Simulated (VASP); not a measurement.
Method: PBE GGA, VASP's PBE PAW potentials (set 64) (plane waves; VASP 6.6.1).

VASP ran on this input.

File POSCAR:
```
Re
2.7722530
  0.5000000615  -0.8660254684   0.0000000000
  0.5000000615   0.8660254684   0.0000000000
  0.0000000000   0.0000000000   1.6180454807
Re
2
Cartesian
  0.4639283176   0.2886757335   0.4045113702
  0.5000000615  -0.2886757335   1.2135341106
```

### INCAR
```
! general
SYSTEM  = Re
PREC    = Accurate
ENCUT   = 480
LREAL   = F
LASPH   = T

! electronic loop
EDIFF   = 1E-7
NELM    = 100
ALGO    = Normal
LMAXMIX = 6

! smearing
ISMEAR  = 1
SIGMA   = 0.1

! functional
GGA     = PE

! ions
ISIF    = 2

! output
LWAVE   = F
LCHARG  = F
```

File KPOINTS:
```
Automatic mesh
0
G
14 14 8
0 0 0
```

POTCAR, in this order: Re (PBE.64 set). Program: vasp_std.

Problem. What will the output report for the number of irreducible k-points (NKPTS), number of bands (NBANDS), largest plane-wave count, number of space-group operations, FFT grid (NGX, NGY, NGZ)?

Solution. 
| Quantity | Value |
|---|---|
| number of irreducible k-points (NKPTS) | 500 |
| number of bands (NBANDS) | 11 |
| largest plane-wave count | 734 |
| number of space-group operations | 4 |
| FFT grid (NGX, NGY, NGZ) | 20 × 20 × 32 |

The compound is Re in the hcp structure. This cell was strained or had an atom moved on purpose.
